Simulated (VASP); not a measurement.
Method: PBE GGA, VASP's PBE PAW potentials (set 64) (plane waves; VASP 6.6.1).

Input for VASP

**INCAR**
```
! general
SYSTEM   =  LiBr(100) slab
PREC     =  Normal
ENCUT    =  450
LREAL    =  F   ! projection in real space or not
LASPH    =  T   ! aspherical one-centre terms

! electronic loop
EDIFF    =  1E-5   ! SCF stop (eV)
NELM     =  100   ! most electronic steps
NELMIN   =  4
ALGO     =  Normal   ! blocked Davidson
LMAXMIX  =  4   ! l cut-off of mixed one-centre charges

! smearing
ISMEAR   =  0   ! Gaussian
SIGMA    =  0.05

! functional
GGA      =  PE   ! PBE

! ions
IBRION   =  2
NSW      =  50
ISIF     =  2
EDIFFG   =  -0.03   ! ionic stop

! output
LWAVE    =  T
LCHARG   =  F

! other
LDIPOL   =  T
IDIPOL   =  3
DIPOL    =  0.5 0.5 0.5
```

### KPOINTS
```
Automatic mesh
0
Gamma
5 5 1
0 0 0
```

**POSCAR**
```
LiBr(100) slab
1.0
  3.8922293626   0.0000000000   0.0000000000
  0.0000000000   3.8922293626   0.0000000000
  0.0000000000   0.0000000000  26.0210078683
Li Br
4 4
Cartesian
  0.0000000000   1.9461146813   8.8821669518
  1.9461146813   0.0000000000  11.6343829330
  0.0000000000   1.9461146813  14.3866249353
  1.9461146813   0.0000000000  17.1388409165
  0.0000000000   1.9461146813  11.6343829330
  1.9461146813   0.0000000000   8.8821669518
  0.0000000000   1.9461146813  17.1388409165
  1.9461146813   0.0000000000  14.3866249353
```

POTCAR, in this order: Li_sv Br (PBE.64 set). Program: vasp_std.

Output of the run:

### OSZICAR
```
...
DAV:   4    -0.263733031647E+02    0.12345E-04   -0.31134E-04   408   0.120E-01    0.398E-02
DAV:   5    -0.263733171085E+02   -0.13944E-04   -0.19329E-04   383   0.809E-02    0.127E-02
DAV:   6    -0.263733254878E+02   -0.83793E-05   -0.36426E-05   320   0.305E-02
   2 F= -.26373325E+02 E0= -.26373325E+02  d E =-.136552E-01
       N       E                     dE             d eps       ncg     rms          rms(c)
DAV:   1    -0.263778706051E+02   -0.45535E-02   -0.16736E+01   300   0.238E+01    0.682E-01
DAV:   2    -0.264043998349E+02   -0.26529E-01   -0.30299E-01   381   0.297E+00    0.346E-01
DAV:   3    -0.264035231797E+02    0.87666E-03   -0.10872E-02   488   0.559E-01    0.269E-01
DAV:   4    -0.264029528412E+02    0.57034E-03   -0.30702E-03   432   0.368E-01    0.111E-01
DAV:   5    -0.264031278559E+02   -0.17501E-03   -0.17145E-03   400   0.230E-01    0.379E-02
DAV:   6    -0.264031966653E+02   -0.68809E-04   -0.30012E-04   408   0.821E-02    0.378E-02
DAV:   7    -0.264032174356E+02   -0.20770E-04   -0.36651E-05   352   0.268E-02    0.240E-02
DAV:   8    -0.264033786069E+02   -0.16117E-03   -0.16588E-04   383   0.566E-02    0.279E-02
DAV:   9    -0.264033752527E+02    0.33542E-05   -0.12339E-05   296   0.171E-02
   3 F= -.26403375E+02 E0= -.26403375E+02  d E =-.437050E-01
       N       E                     dE             d eps       ncg     rms          rms(c)
DAV:   1    -0.262905345616E+02    0.11284E+00   -0.65569E+01   300   0.473E+01    0.140E+00
DAV:   2    -0.264172685461E+02   -0.12673E+00   -0.14155E+00   387   0.644E+00    0.708E-01
DAV:   3    -0.264141891790E+02    0.30794E-02   -0.50866E-02   511   0.119E+00    0.556E-01
DAV:   4    -0.264119322076E+02    0.22570E-02   -0.11951E-02   414   0.660E-01    0.245E-01
DAV:   5    -0.264119252058E+02    0.70018E-05   -0.55177E-03   429   0.398E-01    0.637E-02
DAV:   6    -0.264121009082E+02   -0.17570E-03   -0.94883E-04   456   0.145E-01    0.571E-02
DAV:   7    -0.264121720753E+02   -0.71167E-04   -0.18157E-04   397   0.617E-02    0.296E-02
DAV:   8    -0.264124313072E+02   -0.25923E-03   -0.26675E-04   390   0.833E-02    0.310E-02
DAV:   9    -0.264124502537E+02   -0.18946E-04   -0.61088E-05   383   0.320E-02    0.162E-02
DAV:  10    -0.264126446635E+02   -0.19441E-03   -0.61422E-05   341   0.398E-02    0.109E-02
DAV:  11    -0.264127137839E+02   -0.69120E-04   -0.24373E-05   343   0.213E-02    0.581E-03
DAV:  12    -0.264127721038E+02   -0.58320E-04   -0.97145E-06   318   0.118E-02    0.230E-03
DAV:  13    -0.264128246117E+02   -0.52508E-04   -0.82742E-06   325   0.989E-03    0.386E-03
DAV:  14    -0.264128453322E+02   -0.20721E-04   -0.34659E-06   319   0.765E-03    0.114E-03
DAV:  15    -0.264128496532E+02   -0.43210E-05   -0.14806E-06   310   0.516E-03
   4 F= -.26412850E+02 E0= -.26412850E+02  d E =-.531794E-01
       N       E                     dE             d eps       ncg     rms          rms(c)
DAV:   1    -0.264000291923E+02    0.12816E-01   -0.92167E+00   300   0.177E+01    0.592E-01
DAV:   2    -0.264173418419E+02   -0.17313E-01   -0.20079E-01   397   0.227E+00    0.257E-01
DAV:   3    -0.264177123775E+02   -0.37054E-03   -0.11239E-02   532   0.492E-01    0.208E-01
DAV:   4    -0.264175971875E+02    0.11519E-03   -0.91804E-04   421   0.178E-01    0.111E-01
DAV:   5    -0.264175679820E+02    0.29206E-04   -0.74956E-04   453   0.170E-01    0.245E-02
DAV:   6    -0.264175831621E+02   -0.15180E-04   -0.26057E-04   431   0.820E-02    0.229E-02
DAV:   7    -0.264175867639E+02   -0.36018E-05   -0.17436E-05   357   0.194E-02
   5 F= -.26417587E+02 E0= -.26417587E+02  d E =-.579165E-01
       N       E                     dE             d eps       ncg     rms          rms(c)
DAV:   1    -0.264195347483E+02   -0.19516E-02   -0.19808E+00   302   0.886E+00    0.152E-01
DAV:   2    -0.264217830450E+02   -0.22483E-02   -0.25553E-02   365   0.935E-01    0.706E-02
DAV:   3    -0.264218796969E+02   -0.96652E-04   -0.13664E-03   502   0.192E-01    0.491E-02
DAV:   4    -0.264219153779E+02   -0.35681E-04   -0.82571E-05   429   0.530E-02    0.214E-02
DAV:   5    -0.264219356963E+02   -0.20318E-04   -0.12500E-05   309   0.300E-02    0.408E-03
DAV:   6    -0.264219399808E+02   -0.42845E-05   -0.59446E-06   308   0.145E-02
   6 F= -.26421940E+02 E0= -.26421940E+02  d E =-.435322E-02
       N       E                     dE             d eps       ncg     rms          rms(c)
DAV:   1    -0.264165021170E+02    0.54336E-02   -0.98173E+00   302   0.198E+01    0.334E-01
DAV:   2    -0.264282779543E+02   -0.11776E-01   -0.13272E-01   369   0.216E+00    0.158E-01
DAV:   3    -0.264287375467E+02   -0.45959E-03   -0.72337E-03   477   0.445E-01    0.112E-01
DAV:   4    -0.264288502250E+02   -0.11268E-03   -0.43470E-04   438   0.125E-01    0.486E-02
DAV:   5    -0.264289076034E+02   -0.57378E-04   -0.68759E-05   421   0.676E-02    0.867E-03
DAV:   6    -0.264289095966E+02   -0.19931E-05   -0.25553E-05   356   0.276E-02
   7 F= -.26428910E+02 E0= -.26428910E+02  d E =-.113228E-01
       N       E                     dE             d eps       ncg     rms          rms(c)
DAV:   1    -0.263701927037E+02    0.58715E-01   -0.38686E+01   302   0.394E+01    0.685E-01
DAV:   2    -0.264259190116E+02   -0.55726E-01   -0.62159E-01   344   0.465E+00    0.316E-01
DAV:   3    -0.264295197184E+02   -0.36007E-02   -0.45984E-02   519   0.106E+00    0.226E-01
DAV:   4    -0.264298764915E+02   -0.35677E-03   -0.14222E-03   428   0.254E-01    0.107E-01
DAV:   5    -0.264300912762E+02   -0.21478E-03   -0.38872E-04   446   0.157E-01    0.150E-02
DAV:   6    -0.264301048594E+02   -0.13583E-04   -0.15898E-04   422   0.659E-02    0.191E-02
DAV:   7    -0.264301039529E+02    0.90654E-06   -0.85233E-06   317   0.169E-02
   8 F= -.26430104E+02 E0= -.26430104E+02  d E =-.125172E-01
       N       E                     dE             d eps       ncg     rms          rms(c)
DAV:   1    -0.264221674628E+02    0.79374E-02   -0.68366E+00   302   0.166E+01    0.302E-01
DAV:   2    -0.264308852468E+02   -0.87178E-02   -0.98953E-02   369   0.181E+00    0.135E-01
DAV:   3    -0.264314876126E+02   -0.60237E-03   -0.71741E-03   525   0.408E-01    0.942E-02
DAV:   4    -0.264315889066E+02   -0.10129E-03   -0.18022E-04   413   0.912E-02    0.457E-02
DAV:   5    -0.264316396664E+02   -0.50760E-04   -0.59701E-05   403   0.632E-02    0.541E-03
DAV:   6    -0.264316415680E+02   -0.19016E-05   -0.24220E-05   357   0.272E-02
   9 F= -.26431642E+02 E0= -.26431642E+02  d E =-.140548E-01
       N       E                     dE             d eps       ncg     rms          rms(c)
DAV:   1    -0.264260760023E+02    0.55637E-02   -0.71246E+00   300   0.173E+01    0.415E-01
DAV:   2    -0.264354784393E+02   -0.94024E-02   -0.10210E-01   361   0.195E+00    0.146E-01
DAV:   3    -0.264357555116E+02   -0.27707E-03   -0.77563E-03   533   0.452E-01    0.912E-02
DAV:   4    -0.264358077403E+02   -0.52229E-04   -0.44843E-04   407   0.126E-01    0.356E-02
DAV:   5    -0.264358485344E+02   -0.40794E-04   -0.13086E-04   435   0.613E-02    0.912E-03
DAV:   6    -0.264358484392E+02    0.95149E-07   -0.24667E-05   347   0.301E-02
  10 F= -.26435848E+02 E0= -.26435848E+02  d E =-.420687E-02
       N       E                     dE             d eps       ncg     rms          rms(c)
DAV:   1    -0.264172884484E+02    0.18560E-01   -0.12922E+01   300   0.234E+01    0.567E-01
DAV:   2    -0.264356130713E+02   -0.18325E-01   -0.19831E-01   354   0.270E+00    0.196E-01
DAV:   3    -0.264364089812E+02   -0.79591E-03   -0.17214E-02   531   0.661E-01    0.126E-01
DAV:   4    -0.264364514531E+02   -0.42472E-04   -0.77120E-04   415   0.167E-01    0.517E-02
DAV:   5    -0.264365352880E+02   -0.83835E-04   -0.29118E-04   485   0.892E-02    0.124E-02
DAV:   6    -0.264365356565E+02   -0.36847E-06   -0.44663E-05   366   0.393E-02
  11 F= -.26436536E+02 E0= -.26436536E+02  d E =-.489409E-02
```

### OUTCAR
```
------------------------ aborting loop because EDIFF is reached ----------------------------------------
  FORCE on cell =-STRESS in cart. coord.  units (eV):
  Direction    XX          YY          ZZ          XY          YZ          ZX
  --------------------------------------------------------------------------------------
  Total       -1.3241605     -1.3241605     -0.1543020      0.0000000      0.0000000      0.0000000
  in kB       -5.3818335     -5.3818335     -0.6271351      0.0000000      0.0000000      0.0000000
  external PRESSURE =      -3.7969340 kB  Pullay stress =       0.0000000 kB
  volume of cell :      394.20
      direct lattice vectors                 reciprocal lattice vectors
     3.892229363  0.000000000  0.000000000     0.256922166  0.000000000  0.000000000
     0.000000000  3.892229363  0.000000000     0.000000000  0.256922166  0.000000000
     0.000000000  0.000000000 26.021007868     0.000000000  0.000000000  0.038430487
 POSITION                                       TOTAL-FORCE (eV/Angst)
 -----------------------------------------------------------------------------------
      0.00000      1.94611      9.06848         0.000000     -0.000000     -0.022395
      1.94611      0.00000     11.48313         0.000000      0.000000      0.010183
      0.00000      1.94611     14.53787        -0.000000     -0.000000     -0.010183
      1.94611      0.00000     16.95253        -0.000000     -0.000000      0.022395
      0.00000      1.94611     11.64554        -0.000000     -0.000000      0.017489
      1.94611      0.00000      8.80134         0.000000      0.000000     -0.011385
      0.00000      1.94611     17.21967         0.000000     -0.000000      0.011385
      1.94611      0.00000     14.37546         0.000000     -0.000000     -0.017489
 -----------------------------------------------------------------------------------
    total drift:                               -0.000000      0.000000      0.000000
  FREE ENERGIE OF THE ION-ELECTRON SYSTEM (eV)
  ---------------------------------------------------
  free  energy   TOTEN  =       -26.4365356565 eV

  energy  without entropy=      -26.4365356565  energy(sigma->0) =      -26.43653566

 reached required accuracy - stopping structural energy minimisation
```
(Selected blocks of OUTCAR.)

**CONTCAR**
```
LiBr(100) slab
   1.00000000000000
     3.8922293626000002    0.0000000000000000    0.0000000000000000
     0.0000000000000000    3.8922293626000002    0.0000000000000000
     0.0000000000000000    0.0000000000000000   26.0210078682999999
  Li              Br
     4     4
Direct
     0.0000000000000000    0.5000000000000000    0.3485059524280436
     0.5000000000000000    0.0000000000000000    0.4413024048542172
     0.0000000000000000    0.5000000000000000    0.5586975951457830
     0.5000000000000000    0.0000000000000000    0.6514940475719564
     0.0000000000000000    0.5000000000000000    0.4475438995311670
     0.5000000000000000    0.0000000000000000    0.3382397767840538
     0.0000000000000000    0.5000000000000000    0.6617602232159464
     0.5000000000000000    0.0000000000000000    0.5524561004688329
```

At this cut-off the stress carries a Pulay error, which pulls relaxed volumes low.

The cell is a thin slab with vacuum, built from LiBr (rock salt): (100) face.
